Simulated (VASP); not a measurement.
Calculation: PBE GGA, VASP's PBE PAW potentials (set 64) (plane waves; VASP).

The input files of a VASP run:

POSCAR:
```
TlBr
1
    3.9900000000     0.0000000000     0.0000000000
    0.0000000000     3.9900000000     0.0000000000
    0.0000000000     0.0000000000     3.9900000000
Tl Br
1 1
Direct
  0.0000000000   0.0000000000   0.0000000000
  0.5000000000   0.5000000000   0.5000000000
```

**INCAR**
```
! general
SYSTEM =TlBr
PREC   =Accurate
ENCUT  =400   ! plane-wave cut-off (eV)
LREAL  =.FALSE.   ! projection in real space or not
LASPH  =.TRUE.

! electronic loop
EDIFF  =1E-6   ! SCF stop (eV)
NELM   =100
ALGO   =Normal   ! blocked Davidson
LMAXMIX=4

! smearing
ISMEAR =0
SIGMA  =0.05   ! width (eV)

! functional
GGA    =PE   ! PBE

! ions
ISIF   =2   ! forces and stress, cell fixed

! output
LWAVE  =.FALSE.
LCHARG =.FALSE.
```

### KPOINTS
```
kpoints
0
G
5 5 5
```

POTCAR, in this order: Tl_d Br (PBE.64 set). Program: vasp_std.

What VASP printed:

**OSZICAR**
```
       N       E                     dE             d eps       ncg     rms          rms(c)
DAV:   1     0.833561482031E+02    0.83356E+02   -0.85579E+03   288   0.995E+02
DAV:   2    -0.250880261174E+01   -0.85865E+02   -0.84058E+02   358   0.221E+02
DAV:   3    -0.579093606436E+01   -0.32821E+01   -0.32767E+01   304   0.390E+01
DAV:   4    -0.580742425724E+01   -0.16488E-01   -0.16488E-01   346   0.346E+00
DAV:   5    -0.580756894349E+01   -0.14469E-03   -0.14469E-03   298   0.317E-01    0.278E+00
DAV:   6    -0.556041712250E+01    0.24715E+00   -0.43993E-01   322   0.366E+00    0.164E+00
DAV:   7    -0.553511076466E+01    0.25306E-01   -0.15023E-01   280   0.187E+00    0.871E-01
DAV:   8    -0.553599095789E+01   -0.88019E-03   -0.18202E-02   280   0.988E-01    0.138E-01
DAV:   9    -0.553572895581E+01    0.26200E-03   -0.16028E-03   328   0.241E-01    0.741E-02
DAV:  10    -0.553586801604E+01   -0.13906E-03   -0.39493E-04   286   0.113E-01    0.229E-02
DAV:  11    -0.553586193919E+01    0.60768E-05   -0.58546E-05   298   0.549E-02    0.614E-03
DAV:  12    -0.553586278477E+01   -0.84557E-06   -0.43407E-06   316   0.138E-02
   1 F= -.55358628E+01 E0= -.55358628E+01  d E =-.289048E-11
```

### OUTCAR
```
------------------------ aborting loop because EDIFF is reached ----------------------------------------
  FORCE on cell =-STRESS in cart. coord.  units (eV):
  Direction    XX          YY          ZZ          XY          YZ          ZX
  --------------------------------------------------------------------------------------
  Total        0.3760154      0.3760154      0.3760154      0.0000000      0.0000000      0.0000000
  in kB        9.4841317      9.4841317      9.4841317      0.0000000      0.0000000      0.0000000
  external PRESSURE =       9.4841317 kB  Pullay stress =       0.0000000 kB
  volume of cell :       63.52
      direct lattice vectors                 reciprocal lattice vectors
     3.990000000  0.000000000  0.000000000     0.250626566  0.000000000  0.000000000
     0.000000000  3.990000000  0.000000000     0.000000000  0.250626566  0.000000000
     0.000000000  0.000000000  3.990000000     0.000000000  0.000000000  0.250626566
  FREE ENERGIE OF THE ION-ELECTRON SYSTEM (eV)
  ---------------------------------------------------
  free  energy   TOTEN  =        -5.5358627848 eV

  energy  without entropy=       -5.5358627848  energy(sigma->0) =       -5.53586278
```
(Selected blocks of OUTCAR.)

The compound is TlBr in the CsCl type structure. The cell was not relaxed at this level.
